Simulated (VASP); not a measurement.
Energy against volume of Cu$_{3}$Au (L1_2). Calculation: optB88-vdW, VASP's PBE PAW potentials (set 64) (plane waves; VASP). Run with 520 eV cut-off, 8×8×8 Γ-centred mesh, first-order Methfessel-Paxton smearing of 0.10 eV, potentials Cu Au.

```csv
V (Å³/atom),E (eV/atom)
13.111,-0.73535
13.516,-0.74203
13.922,-0.73781
14.327,-0.72457
```

Q: Fit these four points and predict the energy of the run at 12.705 Å³/atom.

A: A cubic in V^(−2/3), the third-order Birch-Murnaghan form, passes through the four points with V0 = 13.55 Å³/atom and B0 = 141 GPa, and gives -0.7155 eV/atom there. The run gave -0.7155 eV/atom, -0.0 meV/atom from the fit; all five points give B0 = 141 GPa.

The compound is Cu3Au in the L1_2 structure. It was relaxed first.
